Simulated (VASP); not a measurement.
A cell of CoGa (CsCl type) near equilibrium:

```
CoGa
1.0
    2.87897     0.00000     0.00000
    0.00000     2.87897     0.00000
    0.00000     0.00000     2.87897
Ga Co
1 1
Cartesian
  1.43949   1.43949   1.43949
  0.00000   0.00000   0.00000
```

All values below come from PBE GGA, VASP's PBE PAW potentials (set 64) (plane waves; VASP).

```json
[
 {"run": "as it is", "ΔE (meV/atom)": "0.0", "σxx": "0.60", "σyy": "0.60", "σzz": "0.60", "largest shear component, with its sign (GPa)": "0.00", "largest force (eV/Å)": "0.000"},
 {"run": "after one change", "ΔE (meV/atom)": "1.0", "σxx": "0.67", "σyy": "0.67", "σzz": "0.63", "largest shear component, with its sign (GPa)": "0.00", "largest force (eV/Å)": "0.156"}
]
```
Stress is in GPa, positive when the cell is compressed.

Q: Which change was made?
A. atom 1 (Ga) moved by 0.200 Å along y
B. atom 1 (Ga) moved by 0.200 Å along x
C. atom 1 (Ga) moved by 0.025 Å along z

A: C, atom 1 (Ga) moved by 0.025 Å along z

The compound is CoGa in the CsCl type structure. The run is not spin-polarised, so no magnetic state was tried.
